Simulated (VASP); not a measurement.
# C212N3 (a cell with a defect) in VASP: a series of runs, part 2 of 2

VASP 6.6.1. The steps go on from the part before.

### Step 3. Hyperfine couplings, HSE06, collinear spin, ferromagnetic start

POSCAR is that of step 2.

Contents of INCAR.step1:

```
PREC = Accurate
ENCUT = 420
EDIFF = 1E-5
ISMEAR = 0
SIGMA = 0.01
LREAL = False
LASPH = True
NELM = 80
ALGO = Normal
ISIF = 2
LWAVE = True
LCHARG = False
ISPIN = 2
MAGMOM = 0 0 0 0 0 0 0 0 0 0 0 0 0 0 0 0 0 0 0 0 0 0 0 0 0 0 0 0 0 0 0 0 0 0 0 0 0 0 0 0 0 0 0 0 0 0 0 0 0 0 0 0 0 0 0 0 0 0 0 0 0 0 0 0 0 0 0 0 0 0 0 0 0 0 0 0 0 0 0 0 0 0 0 0 0 0 0 0 0 0 0 0 0 0 0 0 0 0 0 0 0 0 0 0 0 0 0 0 0 0 0 0 0 0 0 0 0 0 0 0 0 0 0 0 0 0 0 0 0 0 0 0 0 0 0 0 0 0 0 0 0 0 0 0 0 0 0 0 0 0 0 0 0 0 0 0 0 0 0 0 0 0 0 0 0 0 0 0 0 0 0 0 0 0 0 0 0 0 0 0 0 0 0 0 0 0 0 0 0 0 0 0 0 0 0 0 0 0 1 0 0 0 0 0 0 0 0 0 0 0 0 0 0 0 0
LORBIT = 11
NUPDOWN = 1
NELECT = 863
ISYM = 0
NCORE = 1
NGYROMAG = 3.0777 10.7084
LEFG = True
QUAD_EFG = 20.44 0
GGA = PE
LUSENCCL = False
```

Contents of INCAR.step2:

```
PREC = Accurate
ENCUT = 420
EDIFF = 1E-6
ISMEAR = 0
SIGMA = 0.01
LREAL = False
LASPH = True
NELM = 80
ALGO = Normal
ISIF = 2
LWAVE = False
LCHARG = False
ISPIN = 2
MAGMOM = 0 0 0 0 0 0 0 0 0 0 0 0 0 0 0 0 0 0 0 0 0 0 0 0 0 0 0 0 0 0 0 0 0 0 0 0 0 0 0 0 0 0 0 0 0 0 0 0 0 0 0 0 0 0 0 0 0 0 0 0 0 0 0 0 0 0 0 0 0 0 0 0 0 0 0 0 0 0 0 0 0 0 0 0 0 0 0 0 0 0 0 0 0 0 0 0 0 0 0 0 0 0 0 0 0 0 0 0 0 0 0 0 0 0 0 0 0 0 0 0 0 0 0 0 0 0 0 0 0 0 0 0 0 0 0 0 0 0 0 0 0 0 0 0 0 0 0 0 0 0 0 0 0 0 0 0 0 0 0 0 0 0 0 0 0 0 0 0 0 0 0 0 0 0 0 0 0 0 0 0 0 0 0 0 0 0 0 0 0 0 0 0 0 0 0 0 0 0 1 0 0 0 0 0 0 0 0 0 0 0 0 0 0 0 0
LORBIT = 11
NUPDOWN = 1
GGA = PE
LHFCALC = True
HFSCREEN = 0.2
PRECFOCK = Normal
LHYPERFINE = True
NELECT = 863
ISYM = 0
NCORE = 1
NGYROMAG = 3.0777 10.7084
LEFG = True
QUAD_EFG = 20.44 0
ISTART = 1
LUSENCCL = False
```

Contents of KPOINTS:

```
Automatic mesh
0
Gamma
  1 1 1
```

Potentials or basis: VASP PAW PBE potentials, release 64 (N, C).

Launch:

```
$ cat potpaw_PBE.64/N/POTCAR potpaw_PBE.64/C/POTCAR > POTCAR
$ cp INCAR.step1 INCAR
$ mpirun -np 1 vasp_std > vasp.out
$ cp INCAR.step2 INCAR
$ mpirun -np 1 vasp_std > vasp.out
```

OUTCAR:

```text
PREC = Accurate
   ENCUT = 420
   EDIFF = 1E-6
   ISMEAR = 0
   LREAL = False
   LASPH = True
   NELM = 80
   ISIF = 2
   ISPIN = 2
   LORBIT = 11
   NUPDOWN = 1
   GGA = PE
   LHFCALC = True
   HFSCREEN = 0.2
   PRECFOCK = Normal
   NELECT = 863
   ISYM = 0
   ISTART = 1

 ion  position               nearest neighbor table
   1  0.089  0.089  0.091-   6 1.48   4 1.48   8 1.48
   2  0.089  0.909  0.911-  56 1.48  68 1.48  22 1.48
   3  0.909  0.089  0.911- 165 1.48 151 1.48  20 1.48
   4  0.003  0.166  0.166-   1 1.48   5 1.55 150 1.55 152 1.56
   5  0.084  0.251  0.251-  34 1.54   4 1.55  30 1.55  16 1.55
   6  0.166  0.003  0.166-   1 1.48   7 1.55  53 1.55  57 1.56
   7  0.251  0.084  0.251-  81 1.54   6 1.55  75 1.55  16 1.55
   8  0.165  0.165  0.004-   1 1.48   9 1.55  23 1.56  21 1.56
[... 2748 lines left out ...]
  ion      A_xx      A_yy      A_zz     asymmetry (A_yy - A_xx)/ A_zz
 ----------------------------------------------------------------------
   1       7.949     7.924    11.839      -0.002
   2       7.949     7.924    11.839      -0.002
   3       7.949     7.924    11.839      -0.002
   4      -2.144    -0.358    -2.235      -0.799
   5       0.531     0.466     1.264      -0.051
   6      -2.144    -0.359    -2.236      -0.799
[... 207 lines left out ...]
 214      -0.353     0.311    -0.382      -1.743
 215       1.503     1.473     2.966      -0.010
 ---------------------------------------------------------------------

 total charge

# of ion       s       p       d       tot
------------------------------------------
    1        1.221   2.647   0.000   3.868
    2        1.221   2.647   0.000   3.868
    3        1.221   2.647   0.000   3.868
    4        0.829   1.701   0.000   2.530
    5        0.837   1.748   0.000   2.586
    6        0.829   1.701   0.000   2.530
[... 207 lines left out ...]
  214        0.833   1.729   0.000   2.562
  215        0.833   1.730   0.000   2.563
--------------------------------------------------
tot        180.598 376.413   0.000 557.011

 magnetization (x)

# of ion       s       p       d       tot
------------------------------------------
    1        0.003   0.014   0.000   0.017
    2        0.003   0.014   0.000   0.017
    3        0.003   0.014   0.000   0.017
    4       -0.000  -0.001   0.000  -0.001
    5        0.000   0.000   0.000   0.001
    6       -0.000  -0.001   0.000  -0.001
[... 207 lines left out ...]
  214       -0.000  -0.000   0.000  -0.000
  215        0.000   0.001   0.000   0.001
--------------------------------------------------
tot          0.072   0.553   0.000   0.625
```

OUTCAR.step1:

```text
PREC = Accurate
   ENCUT = 420
   EDIFF = 1E-5
   ISMEAR = 0
   LREAL = False
   LASPH = True
   NELM = 80
   ISIF = 2
   ISPIN = 2
   LORBIT = 11
   NUPDOWN = 1
   NELECT = 863
[... 2526 lines left out ...]
--------------------------------------------------
tot        179.711 377.888   0.000 557.598

 magnetization (x)

# of ion       s       p       d       tot
------------------------------------------
    1        0.003   0.016   0.000   0.019
    2        0.003   0.016   0.000   0.019
    3        0.003   0.016   0.000   0.019
    4       -0.000  -0.001   0.000  -0.001
    5        0.000   0.001   0.000   0.001
    6       -0.000  -0.001   0.000  -0.001
[... 207 lines left out ...]
  214       -0.000  -0.000   0.000  -0.000
  215        0.000   0.001   0.000   0.001
--------------------------------------------------
tot          0.070   0.561   0.000   0.631
```

OSZICAR.step1:

```text
N       E                     dE             d eps       ncg     rms          rms(c)
DAV:   1     0.260559648085E+04    0.26056E+04   -0.40491E+05  2168   0.132E+03
DAV:   2    -0.177902579971E+04   -0.43846E+04   -0.42026E+04  2616   0.280E+02
DAV:   3    -0.200748255417E+04   -0.22846E+03   -0.22630E+03  2592   0.634E+01
DAV:   4    -0.201344386579E+04   -0.59613E+01   -0.59467E+01  2672   0.991E+00
DAV:   5    -0.201357435833E+04   -0.13049E+00   -0.13029E+00  2600   0.155E+00    0.581E+01
DAV:   6    -0.196325549715E+04    0.50319E+02   -0.38241E+01  2480   0.796E+00    0.347E+01
DAV:   7    -0.194635029168E+04    0.16905E+02   -0.44422E+01  2456   0.869E+00    0.789E+00
DAV:   8    -0.194654971408E+04   -0.19942E+00   -0.16476E+00  2584   0.184E+00    0.374E+00
DAV:   9    -0.194658051011E+04   -0.30796E-01   -0.19078E-01  2496   0.771E-01    0.862E-01
DAV:  10    -0.194658127804E+04   -0.76794E-03   -0.43470E-02  2560   0.312E-01    0.352E-01
DAV:  11    -0.194658164256E+04   -0.36451E-03   -0.56649E-03  2552   0.115E-01    0.125E-01
DAV:  12    -0.194658210251E+04   -0.45995E-03   -0.90433E-04  2584   0.503E-02    0.695E-02
DAV:  13    -0.194658229077E+04   -0.18826E-03   -0.18243E-04  2544   0.209E-02    0.406E-02
DAV:  14    -0.194658238101E+04   -0.90239E-04   -0.70383E-05  2368   0.144E-02    0.142E-02
DAV:  15    -0.194658238948E+04   -0.84646E-05   -0.12322E-05  1648   0.624E-03
   1 F= -.19465824E+04 E0= -.19465824E+04  d E =-.155498E-13  mag=     1.0000
```

It took 39 min on 1 × NVIDIA H100 80GB with 1 thread of AMD EPYC 7R13 (Zen 3), shared host; peak memory 2.2 GiB.

What came out:

- Free energy: -2260.7414 eV
- Largest force: 0.251 eV/Å
- Net moment: 1.00 μB per cell
- Site moments: N +0.02; C -0.00, +0.00, +0.01, -0.02, +0.03, +0.46 μB
- Valence electrons inside the program's atomic spheres: N 3.87; C 2.53, 2.59, 2.52, 2.58, 2.57, 2.56

Caveat: the PAW data sets were made with another functional, which shifts forces and pressure a little; the total moment is fixed, so each spin has its own Fermi level.
